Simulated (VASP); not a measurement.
```yaml
crystal:
  lattice:
    - [0.00000, 2.96054, 2.96054]
    - [2.96054, 0.00000, 2.96054]
    - [2.96054, 2.96054, 0.00000]
  atoms:
    - { symbol: Pm, position: [0.00000, 0.00000, 0.00000] }
    - { symbol: Se, position: [0.50000, 0.50000, 0.50000] }
```

The base run (VASP): PBE GGA, plane waves, VASP's PBE PAW potentials (set 64). Run with 400 eV cut-off, 10×10×10 Γ-centred mesh, first-order Methfessel-Paxton smearing of 0.10 eV, potentials Pm_3 Se, PREC = Accurate, LASPH = .TRUE., LREAL = .FALSE.

The 4f electrons are frozen in the core of the lanthanide potential, so 4f levels, which can set the real gap, and their magnetism are missing.

One setting is varied; ΔE counts from the base run. The base run took about 20 core-seconds. Times come from single runs on busy shared machines, so they are rough: good to a factor of about 2.

Pressures at a finite cut-off, here 400 eV, hold a Pulay part, which wasn't tested here.

```tsv
setting	cost over the base run	electronic steps	ΔE (meV/atom)	pressure (GPa)
PREC = Low	about 1/2	10	[?]	0.40
PREC = Normal	within a factor of 2	10	0.0	0.41
LASPH = .FALSE.	within a factor of 2	10	0.0	0.41
base run	reference	10	0.0	0.41
PREC = Single	within a factor of 2	10	0.0	0.41
ADDGRID = .TRUE.	within a factor of 2	10	0.0	0.41
LREAL = Auto	within a factor of 2	10	-0.2	0.40
```

Q: Fill in the missing entry.

A: 
- PREC = Low, ΔE (meV/atom): -0.1

Left out are runs that failed, have no time on record or changed the cell.

The structure comes from a computed database's PmSe entry (Fm-3m); how it stands against other phases isn't given here. The cell was not relaxed at this level.
